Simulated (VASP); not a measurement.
## VASP 6.6.1 run: MgO

INCAR

```
IBRION = -1
GGA = XX
NBANDS = 11
NSW = 0
LREAL = .FALSE.
ISMEAR = 0
LCHARG = .FALSE.
NELM = 64
SIGMA = 0.01
EDIFF = 1E-7
PREC = Accurate
ISIF = 2
LWAVE = .FALSE.
ALGO = Normal
LASPH = .TRUE.
ENCUT = 520
```

KPOINTS

```
KPOINTS created by Atomic Simulation Environment
0
Gamma
10 10 10
0 0 0
```

POSCAR

```
Mg O
 1.0000000000000000
     0.0000000000000000    2.1862541120999999    2.1862541120999999
     2.1862541120999999    0.0000000000000000    2.1862541120999999
     2.1862541120999999    2.1862541120999999    0.0000000000000000
 Mg  O
   1   1
Cartesian
  0.0000000000000000  0.0000000000000000  0.0000000000000000
  2.1862541121000003  2.1862541121000003  2.1862541121000003
```

The recommended PBE PAW datasets give the neutral cell 8 valence electrons.

Command

```
mpirun -np 1 vasp_std
```

Standard output (part)

```
POSCAR found type information on POSCAR MgO
 POSCAR found :  2 types and       2 ions
|     EEEEEEE  RRRRRR   RRRRRR   OOOOOOO  RRRRRR      ###     ###     ###     |
|     E        R     R  R     R  O     O  R     R     ###     ###     ###     |
|     E        R     R  R     R  O     O  R     R     ###     ###     ###     |
|     EEEEE    RRRRRR   RRRRRR   O     O  RRRRRR       #       #       #      |
|     E        R    R   R    R   O     O  R    R      ###     ###     ###     |
|     EEEEEEE  R     R  R     R  OOOOOOO  R     R     ###     ###     ###     |
|     Error: One of the selected functionals does not exist.                  |
|       ---->  I REFUSE TO CONTINUE WITH THIS SICK JOB ... BYE!!! <----       |
```

VASP stopped before the first electronic step.

The fault: unknown functional word.

The run took about 0.9 s on one core of a shared host (Intel Xeon Platinum 8488C).
